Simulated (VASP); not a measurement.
# AsRu (CsCl type) (Pm-3m) in VASP: notebook, part 2 of 2

VASP 6.6.1.

### 4 Single point, PBEsol (9.13 Å³/atom)

This run uses another cell than the first one, of 9.13 Å³/atom.

INCAR reads:

```
SYSTEM = AsRu
ALGO     = Normal         ! electronic algorithm
EDIFF    = 1E-6           ! SCF threshold, eV
ENCUT    = 520            ! plane-wave cutoff, eV
GGA      = PS             ! functional
ISIF     = 2              ! what is computed and relaxed
ISMEAR   = -1             ! smearing method
LASPH    = .TRUE.         ! aspherical terms in the spheres
LCHARG   = .FALSE.        ! write CHGCAR
LREAL    = .FALSE.        ! projectors in reciprocal space
LWAVE    = .FALSE.        ! write WAVECAR
NBANDS   = 16             ! bands
NELM     = 80             ! most SCF steps
PREC     = Accurate       ! precision mode
SIGMA    = 0.1            ! smearing width, eV
```

KPOINTS reads:

```
k-points
0
G
  14 14 14
  0 0 0
```

POSCAR reads:

```
AsRu
1.0
    2.6337071699      0.0000000000      0.0000000000
    0.0000000000      2.6337071699      0.0000000000
    0.0000000000      0.0000000000      2.6337071699
Ru As
1 1
Direct
    0.0000000000      0.0000000000      0.0000000000
    0.5000000000      0.5000000000      0.5000000000
```

Potentials or basis: VASP PAW PBE potentials, release 64 (Ru_pv, As).

Launch:

```bash
cat potpaw_PBE.64/Ru_pv/POTCAR potpaw_PBE.64/As/POTCAR > POTCAR
mpirun -np 1 vasp_std > vasp.out
```

OUTCAR:

```text
SYSTEM = AsRu
   EDIFF = 1E-6
   ENCUT = 520
   GGA = PS
   ISIF = 2
   ISMEAR = -1
   LASPH = .TRUE.
   LREAL = .FALSE.
   NELM = 80
   PREC = Accurate

 ion  position               nearest neighbor table
   1  0.000  0.000  0.000-   2 2.28   2 2.28   2 2.28   2 2.28   2 2.28   2 2.28   2 2.28   2 2.28

   2  0.500  0.500  0.500-   1 2.28   1 2.28   1 2.28   1 2.28   1 2.28   1 2.28   1 2.28   1 2.28

  LATTYP: Found a simple cubic cell.
 ALAT       =     2.6337071699

  Lattice vectors:

 A1 = (   2.6337071699,   0.0000000000,   0.0000000000)
 A2 = (   0.0000000000,   2.6337071699,   0.0000000000)
 A3 = (   0.0000000000,   0.0000000000,   2.6337071699)

Analysis of symmetry for initial positions (statically):
=====================================================================
 Subroutine PRICEL returns:
 Original cell was already a primitive cell.

 Routine SETGRP: Setting up the symmetry group for a
 simple cubic supercell.

 Subroutine GETGRP returns: Found 48 space group operations
 (whereof 48 operations were pure point group operations)
 out of a pool of 48 trial point group operations.

The static configuration has the point symmetry O_h .

Analysis of symmetry for dynamics (positions and initial velocities):
=====================================================================
 Subroutine PRICEL returns:
 Original cell was already a primitive cell.

 Routine SETGRP: Setting up the symmetry group for a
 simple cubic supercell.

 Subroutine GETGRP returns: Found 48 space group operations
 (whereof 48 operations were pure point group operations)
 out of a pool of 48 trial point group operations.

The dynamic configuration has the point symmetry O_h .

 Subroutine INISYM returns: Found 48 space group operations
 (whereof 48 operations are pure point group operations),
 and found     1 'primitive' translations

----------------------------------------------------------------------------------------

                                     Primitive cell

  volume of cell :      18.2685

  direct lattice vectors                    reciprocal lattice vectors
     2.633707170  0.000000000  0.000000000     0.379692933  0.000000000  0.000000000
     0.000000000  2.633707170  0.000000000     0.000000000  0.379692933  0.000000000
     0.000000000  0.000000000  2.633707170     0.000000000  0.000000000  0.379692933

  length of vectors
     2.633707170  2.633707170  2.633707170     0.379692933  0.379692933  0.379692933

  position of ions in fractional coordinates (direct lattice)
     0.000000000  0.000000000  0.000000000
     0.500000000  0.500000000  0.500000000

  ion indices of the primitive-cell ions
   primitive index   ion index
                 1           1
                 2           2

----------------------------------------------------------------------------------------

 KPOINTS: k-points

Automatic generation of k-mesh.
 Grid dimensions read from file:
 generate k-points for:   14   14   14

 Generating k-lattice:

  Cartesian coordinates                     Fractional coordinates (reciprocal lattice)
     0.027120924  0.000000000  0.000000000     0.071428571  0.000000000  0.000000000
     0.000000000  0.027120924  0.000000000     0.000000000  0.071428571  0.000000000
     0.000000000  0.000000000  0.027120924     0.000000000  0.000000000  0.071428571

  Length of vectors
     0.027120924  0.027120924  0.027120924

  Shift w.r.t. Gamma in fractional coordinates (k-lattice)
     0.000000000  0.000000000  0.000000000

 Subroutine IBZKPT returns following result:
 ===========================================

 Found    120 irreducible k-points:

 Following reciprocal coordinates:
            Coordinates               Weight
  0.000000  0.000000  0.000000      1.000000
  0.071429  0.000000  0.000000      6.000000
  0.142857  0.000000  0.000000      6.000000
  0.214286  0.000000  0.000000      6.000000
  0.285714  0.000000  0.000000      6.000000
  0.357143  0.000000  0.000000      6.000000
[... 16 lines left out ...]
  0.285714  0.214286  0.000000     24.000000
  0.357143  0.214286  0.000000     24.000000
 [... further k-points ...]
   k-points           NKPTS =    120   k-points in BZ     NKDIM =    120   number of bands    NBANDS=     16
   number of dos      NEDOS =    301   number of ions     NIONS =      2
   total plane-waves  NPLWV =   8000
   dimension x,y,z NGX =    20 NGY =   20 NGZ =   20
   dimension x,y,z NGXF=    40 NGYF=   40 NGZF=   40
   ions per type =               1   1
   NGX,Y,Z   is equivalent  to a cutoff of  12.62, 12.62, 12.62 a.u.
   NGXF,Y,Z  is equivalent  to a cutoff of  25.25, 25.25, 25.25 a.u.
 SYSTEM =  AsRu
   PREC   = accura    normal or accurate (medium, high low for compatibility)
   ISTART =      0    job   : 0-new  1-cont  2-samecut
   ICHARG =      2    charge: 1-file 2-atom 10-const
   ISPIN  =      1    spin polarized calculation?
   LNONCOLLINEAR =      F non collinear calculations
   LSORBIT =      F    spin-orbit coupling
   LASPH  =      T    aspherical Exc in radial PAW
   ENCUT  =  520.0 eV  38.22 Ry    6.18 a.u.   4.90  4.90  4.90*2*pi/ulx,y,z
   NELM   =     80;   NELMIN=  2; NELMDL= -5     # of ELM steps
   EDIFF  = 0.1E-05   stopping-criterion for ELM
   LREAL  =      F    real-space projection
   EDIFFG = 0.1E-04   stopping-criterion for IOM
   NSW    =      0    number of steps for IOM
   IBRION =     -1    ionic relax: 0-MD 1-quasi-New 2-CG
   NFREE  =      0    steps in history (QN), initial steepest desc. (CG)
   ISIF   =      2    stress and relaxation
   ISYM   =      2    0-nonsym 1-usesym 2-fastsym
   POTIM  = 0.5000    time-step for ionic-motion
   TEBEG  =    0.0;   TEEND  =   0.0 temperature during run
   PSTRESS=    0.0 pullay stress
   NELECT =      19.0000    total number of electrons
   NUPDOWN=      -1.0000    fix difference up-down
   EMIN   =  10.00;   EMAX   =-10.00  energy-range for DOS
   EFERMI =   0.00;   METHOD = LEGACY
   ISMEAR =    -1;   SIGMA  =   0.10  broadening in eV -4-tet -1-fermi 0-gaus
   EFERMI_NEDOS =   21; number of points for ismear=-14 and -15
   IALGO  =     38    algorithm
   IMIX   =      4    mixing-type and parameters
     AMIX     =   0.40;   BMIX     =  1.00
     AMIX_MAG =   1.60;   BMIX_MAG =  1.00
  volume/ion in A,a.u.               =       9.13        61.64
  Fermi-wavevector in a.u.,A,eV,Ry     =   1.658664  3.134421 37.431911  2.751168
  Thomas-Fermi vector in A             =   2.746206
   LORBIT       =      0    0 simple, 1 ext, 2 COOP (PROOUT), +10 PAW based schemes
   GGA     = PS    functional components
   LHFCALC =     F    Hartree Fock is set to
   AEXX    =    0.0000 exact exchange contribution
   IVDW    =     0    specifies the selected vdW correction
   LEPSILON=     F    determine dielectric tensor
   LRPA    =     F    only Hartree local field effects (RPA)
 non-spin polarized calculation
  energy-cutoff  :      520.00
  volume of cell :       18.27
 maximum number of plane-waves:       508
 NGX is ok and might be reduce to    20
   NGX =  9   NGY =  9   NGZ =  9

 number of electron      18.9999988 magnetization

 Free energy of the ion-electron system (eV)
  ---------------------------------------------------
  ext. energy  EPLUGINS =         0.00000000
  ---------------------------------------------------
  free energy    TOTEN  =        -9.82499118 eV

  energy without entropy =       -9.78199526  energy(sigma->0) =       -9.80349322

 E-fermi :  20.4113     XC(G=0): -15.5784

 val. band max:       20.4107729204   @ k =   0.4286   0.4286   0.0000
 cond. band min:      20.4383890477   @ k =   0.5000   0.3571   0.1429
 fundamental gap:      0.0276161273
 Fermi energy:        20.4113122029

 k-point     1 :       0.0000    0.0000    0.0000
  band No.  band energies     occupation
      1     -24.0046      2.00000
      2     -24.0046      2.00000
      3     -24.0046      2.00000
      4       0.0108      2.00000
      5      11.3575      2.00000
      6      11.3575      2.00000
[... 8 lines left out ...]
     15      31.5254      0.00000
     16      33.3274      0.00000
[... 419 lines left out ...]
 k-point    24 :       0.3571    0.2143    0.0000
  band No.  band energies     occupation
      1     -24.6977      2.00000
      2     -24.2647      2.00000
      3     -23.8880      2.00000
      4       3.6340      2.00000
      5       9.3921      2.00000
      6      12.2615      2.00000
[... 8 lines left out ...]
     15      31.5701      0.00000
     16      34.8632      0.00000

 [... further k-points ...]

------------------------ aborting loop because EDIFF is reached ----------------------------------------

  FORCE on cell =-STRESS in cart. coord.  units (eV):
  Direction    XX          YY          ZZ          XY          YZ          ZX
  --------------------------------------------------------------------------------------
  -------------------------------------------------------------------------------------
  Total       30.8852690     30.8852690     30.8852690     -0.0000000      0.0000000     -0.0000000
  in kB     2708.6912968   2708.6912968   2708.6912968     -0.0000000      0.0000000     -0.0000000
  external PRESSURE =    2708.6912968 kB  Pullay stress =       0.0000000 kB

 VOLUME and BASIS-vectors are now :
 -----------------------------------------------------------------------------
  energy-cutoff  :      520.00
  volume of cell :       18.27
      direct lattice vectors                 reciprocal lattice vectors
     2.633707170  0.000000000  0.000000000     0.379692933  0.000000000  0.000000000
     0.000000000  2.633707170  0.000000000     0.000000000  0.379692933  0.000000000
     0.000000000  0.000000000  2.633707170     0.000000000  0.000000000  0.379692933

 POSITION                                       TOTAL-FORCE (eV/Angst)
 -----------------------------------------------------------------------------------
      0.00000      0.00000      0.00000         0.000000      0.000000      0.000000
      1.31685      1.31685      1.31685         0.000000      0.000000      0.000000
 -----------------------------------------------------------------------------------
    total drift:                               -0.000000      0.000000     -0.000000

  FREE ENERGIE OF THE ION-ELECTRON SYSTEM (eV)
  ---------------------------------------------------
  free  energy   TOTEN  =        -9.8249911769 eV

  energy  without entropy=       -9.7819952647  energy(sigma->0) =       -9.80349322
```

It took 41 s on 1 thread of AMD EPYC 7R13, shared host; peak memory 0.12 GiB.

What came out:

| Quantity | Value |
| --- | --- |
| Free energy | -9.8250 eV |
| Pressure | 270.9 GPa |
| Band gap on the k mesh | zero (an odd number of electrons rules out a gap without spin polarisation) |

Levels at points of the mesh, in eV from the Fermi level:
| k point | band 7 | band 8 | band 9 | band 10 | band 11 | band 12 |
| --- | --- | --- | --- | --- | --- | --- |
| (0.00, 0.00, 0.00) | -2.35 | -2.35 | -2.35 | 0.03 | 0.03 | 0.03 |
| (0.50, 0.00, 0.00) | -6.96 | -6.96 | -2.07 | 0.63 | 4.30 | 9.52 |
| (0.50, 0.50, 0.00) | -7.74 | -4.82 | -4.82 | 0.16 | 2.56 | 3.69 |
| (0.50, 0.50, 0.50) | -9.11 | 0.37 | 0.37 | 2.95 | 2.95 | 2.95 |

Caveat: the cell stands under pressure; the PAW data sets were made with another functional, which shifts forces and pressure a little.

### 5 Single point, PBEsol (10.54 Å³/atom)

This run uses another cell than the first one, of 10.54 Å³/atom.

INCAR reads:

```
PREC = Accurate
ENCUT = 520
EDIFF = 1E-7
ISMEAR = -1
SIGMA = 0.1
LREAL = False
LASPH = True
NELM = 100
ALGO = Normal
ISIF = 2
LWAVE = False
LCHARG = False
GGA = PS
NBANDS = 16
```

KPOINTS reads:

```
regular mesh
0
Gamma
  14 14 14
```

POSCAR reads:

```
AsRu
1.0
    2.7623802160      0.0000000000      0.0000000000
    0.0000000000      2.7623802160      0.0000000000
    0.0000000000      0.0000000000      2.7623802160
Ru As
1 1
Direct
    0.0000000000      0.0000000000      0.0000000000
    0.5000000000      0.5000000000      0.5000000000
```

Launch:

```bash
cat potpaw_PBE.64/Ru_pv/POTCAR potpaw_PBE.64/As/POTCAR > POTCAR
mpirun -np 1 vasp_std > vasp.out
```

It took 61 s on 1 thread of AMD EPYC 7R13, shared host; peak memory 0.14 GiB.

The run converged. Its results:

```
Free energy            : -13.2022 eV
Pressure               : 129.3 GPa
Band gap on the k mesh : zero (an odd number of electrons rules out a gap without spin polarisation)
```

Levels at points of the mesh, in eV from the Fermi level:
| k point | band 7 | band 8 | band 9 | band 10 | band 11 | band 12 |
| --- | --- | --- | --- | --- | --- | --- |
| (0.00, 0.00, 0.00) | -1.87 | -1.87 | -1.87 | 0.09 | 0.09 | 0.09 |
| (0.50, 0.00, 0.00) | -5.71 | -5.71 | -1.62 | 0.50 | 5.12 | 8.01 |
| (0.50, 0.50, 0.00) | -6.39 | -3.85 | -3.85 | 0.15 | 1.56 | 3.42 |
| (0.50, 0.50, 0.50) | -8.97 | 0.31 | 0.31 | 2.74 | 2.74 | 2.74 |

Caveat: the cell stands under pressure; the PAW data sets were made with another functional, which shifts forces and pressure a little.

### 6 Summary

| cell | gap on the mesh (eV) | pressure (GPa) |
| --- | --- | --- |
| a = 2.491 Å, 2 atoms | none | 553.3 |
| a = 2.634 Å, 2 atoms | none | 270.9 |
| a = 2.762 Å, 2 atoms | none | 129.3 |

Alike in all rows: task single point; level PBEsol; potentials or basis VASP PAW PBE potentials, release 64 (Ru_pv, As); no spin polarisation; k mesh 14 × 14 × 14; cutoff (eV) 520; smearing fermi-dirac 0.1 eV.

Caveats: the cell stands under pressure; the PAW data sets were made with another functional, which shifts forces and pressure a little.

Absolute energies hang on the potentials; compare differences alone.
